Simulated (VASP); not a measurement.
Computed with LDA (Ceperley-Alder, Perdew-Zunger), VASP's LDA PAW potentials (set 64) (plane waves; VASP).

VASP input:

### KPOINTS_OPT
```
k-points along high-symmetry lines
16
Line-mode
Reciprocal
  0.000000   0.000000   0.000000 ! GAMMA
 -0.500000  -0.500000   0.000000 ! X

 -0.500000  -0.500000   0.000000 ! X
 -0.375000  -0.375000   0.250000 ! U

 -0.375000   0.000000   0.375000 ! K
  0.000000   0.000000   0.000000 ! GAMMA

  0.000000   0.000000   0.000000 ! GAMMA
  0.000000   0.000000   0.500000 ! L

  0.000000   0.000000   0.500000 ! L
 -0.500000  -0.250000   0.250000 ! W

 -0.500000  -0.250000   0.250000 ! W
 -0.500000  -0.500000   0.000000 ! X
```

**KPOINTS**
```
K-points
0
G
  11 11 11
```

**POSCAR**
```
InSb
1
    0.0000000000     3.1932227780     3.1932227780
    3.1932227780     0.0000000000     3.1932227780
    3.1932227780     3.1932227780     0.0000000000
In Sb
1 1
Direct
  1.0000000000   1.0000000000   1.0000000000
  0.2500000000   0.2500000000   0.2500000000
```

INCAR:
```
! general
SYSTEM  = InSb
PREC    = Accurate
ENCUT   = 400   ! plane-wave cut-off (eV)
LREAL   = F
LASPH   = T   ! aspherical one-centre terms

! electronic loop
EDIFF   = 1E-7   ! SCF stop (eV)
NELM    = 100   ! most electronic steps
ALGO    = Normal   ! blocked Davidson
LMAXMIX = 4

! smearing
ISMEAR  = 0   ! Gaussian
SIGMA   = 0.05   ! width (eV)

! ions
ISIF    = 2   ! forces and stress, cell fixed

! output
LWAVE   = T
LCHARG  = F
LORBIT  = 11
```

POTCAR, in this order: In_d Sb (LDA.64 set). Program: vasp_std.

What VASP printed:

### OUTCAR
```
 ion  position               nearest neighbor table
   1  0.000  0.000  0.000-   2 2.77   2 2.77   2 2.77   2 2.77
   2  0.250  0.250  0.250-   1 2.77   1 2.77   1 2.77   1 2.77
  LATTYP: Found a face centered cubic cell.
 ALAT       =     6.3864455560
 Subroutine PRICEL returns:
 Original cell was already a primitive cell.
 Subroutine GETGRP returns: Found 24 space group operations
The static configuration has the point symmetry T_d .
The dynamic configuration has the point symmetry T_d .
 Subroutine INISYM returns: Found 24 space group operations
 Subroutine IBZKPT returns following result:
 Found     56 irreducible k-points:

 Following reciprocal coordinates:
            Coordinates               Weight
  0.000000  0.000000  0.000000      1.000000
  0.090909  0.000000  0.000000      8.000000
  0.181818  0.000000  0.000000      8.000000
  0.272727  0.000000  0.000000      8.000000
  0.363636  0.000000  0.000000      8.000000
  0.454545  0.000000  0.000000      8.000000
  0.090909  0.090909  0.000000      6.000000
  0.181818  0.090909  0.000000     24.000000
  0.272727  0.090909  0.000000     24.000000
  0.363636  0.090909  0.000000     24.000000
  0.454545  0.090909  0.000000     24.000000
 -0.454545  0.090909  0.000000     24.000000
 -0.363636  0.090909  0.000000     24.000000
 -0.272727  0.090909  0.000000     24.000000
 -0.181818  0.090909  0.000000     24.000000
 -0.090909  0.090909  0.000000     12.000000
  0.181818  0.181818  0.000000      6.000000
  0.272727  0.181818  0.000000     24.000000
  0.363636  0.181818  0.000000     24.000000
  0.454545  0.181818  0.000000     24.000000
 -0.454545  0.181818  0.000000     24.000000
 -0.363636  0.181818  0.000000     24.000000
 -0.272727  0.181818  0.000000     24.000000
 -0.181818  0.181818  0.000000     12.000000
  0.272727  0.272727  0.000000      6.000000
  0.363636  0.272727  0.000000     24.000000
  0.454545  0.272727  0.000000     24.000000
 -0.454545  0.272727  0.000000     24.000000
 -0.363636  0.272727  0.000000     24.000000
 -0.272727  0.272727  0.000000     12.000000
  0.363636  0.363636  0.000000      6.000000
  0.454545  0.363636  0.000000     24.000000
 -0.454545  0.363636  0.000000     24.000000
 -0.363636  0.363636  0.000000     12.000000
  0.454545  0.454545  0.000000      6.000000
 -0.454545  0.454545  0.000000     12.000000
  0.272727  0.181818  0.090909     24.000000
  0.363636  0.181818  0.090909     48.000000
  0.454545  0.181818  0.090909     48.000000
 -0.454545  0.181818  0.090909     48.000000
   k-points           NKPTS =     56   k-points in BZ     NKDIM =     56   number of bands    NBANDS=     13
   number of dos      NEDOS =    301   number of ions     NIONS =      2
   total plane-waves  NPLWV =  27000
   dimension x,y,z NGX =    30 NGY =   30 NGZ =   30
   dimension x,y,z NGXF=    60 NGYF=   60 NGZF=   60
   ions per type =               1   1
   PREC   = accura    normal or accurate (medium, high low for compatibility)
   ISTART =      0    job   : 0-new  1-cont  2-samecut
   ICHARG =      2    charge: 1-file 2-atom 10-const
   ISPIN  =      1    spin polarized calculation?
   LNONCOLLINEAR =      F non collinear calculations
   LSORBIT =      F    spin-orbit coupling
   INIWAV =      1    electr: 0-lowe 1-rand  2-diag
   ENCUT  =  400.0 eV  29.40 Ry    5.42 a.u.   7.36  7.36  7.36*2*pi/ulx,y,z
   NELM   =    100;   NELMIN=  2; NELMDL= -5     # of ELM steps
   EDIFF  = 0.1E-06   stopping-criterion for ELM
   LREAL  =      F    real-space projection
   NLSPLINE    = F    spline interpolate recip. space projectors
   LMAXMIX     =    4 max onsite mixed and CHGCAR
...
```

### OSZICAR
```
       N       E                     dE             d eps       ncg     rms          rms(c)
DAV:   1     0.103822983004E+03    0.10382E+03   -0.69832E+03  1456   0.115E+03
DAV:   2    -0.161867696967E+01   -0.10544E+03   -0.10298E+03  1551   0.286E+02
DAV:   3    -0.819305690333E+01   -0.65744E+01   -0.65340E+01  1876   0.818E+01
DAV:   4    -0.836659416406E+01   -0.17354E+00   -0.17348E+00  1750   0.159E+01
DAV:   5    -0.837500233697E+01   -0.84082E-02   -0.84080E-02  2135   0.279E+00    0.464E+00
DAV:   6    -0.824139128288E+01    0.13361E+00   -0.18563E-01  1928   0.781E+00    0.263E+00
DAV:   7    -0.820749339729E+01    0.33898E-01   -0.85536E-02  1864   0.315E+00    0.583E-01
DAV:   8    -0.820576985433E+01    0.17235E-02   -0.78481E-03  2033   0.126E+00    0.361E-01
DAV:   9    -0.820582732728E+01   -0.57473E-04   -0.55356E-04  1666   0.251E-01    0.604E-02
DAV:  10    -0.820583018034E+01   -0.28531E-05   -0.23404E-05  1848   0.501E-02    0.354E-02
DAV:  11    -0.820583425765E+01   -0.40773E-05   -0.88813E-06  1631   0.397E-02    0.129E-02
DAV:  12    -0.820583417582E+01    0.81836E-07   -0.47953E-07  1793   0.986E-03
   1 F= -.82058342E+01 E0= -.82058051E+01  d E =-.580522E-04
       N       E                     dE             ncg
       N       E                     dE             ncg
```

**OUTCAR**
```
------------------------ aborting loop because EDIFF is reached ----------------------------------------
  FORCE on cell =-STRESS in cart. coord.  units (eV):
  Direction    XX          YY          ZZ          XY          YZ          ZX
  --------------------------------------------------------------------------------------
  Total        0.6383122      0.6383122      0.6383122     -0.0000000      0.0000000     -0.0000000
  in kB       15.7045717     15.7045717     15.7045717     -0.0000000      0.0000000     -0.0000000
  external PRESSURE =      15.7045717 kB  Pullay stress =       0.0000000 kB
  volume of cell :       65.12
      direct lattice vectors                 reciprocal lattice vectors
     0.000000000  3.193222778  3.193222778    -0.156581621  0.156581621  0.156581621
     3.193222778  0.000000000  3.193222778     0.156581621 -0.156581621  0.156581621
     3.193222778  3.193222778  0.000000000     0.156581621  0.156581621 -0.156581621
  FREE ENERGIE OF THE ION-ELECTRON SYSTEM (eV)
  ---------------------------------------------------
  free  energy   TOTEN  =        -8.2058341758 eV

  energy  without entropy=       -8.2057761236  energy(sigma->0) =       -8.20580515

 total charge

# of ion       s       p       d       tot
------------------------------------------
    1        0.886   0.766   9.866  11.518
    2        1.142   1.364   0.024   2.530
--------------------------------------------------
tot          2.028   2.130   9.889  14.048
```
(Selected blocks of OUTCAR.)

The compound is InSb in the zinc blende structure. This cell is one point of a volume scan, at 0.97 of the reference volume.
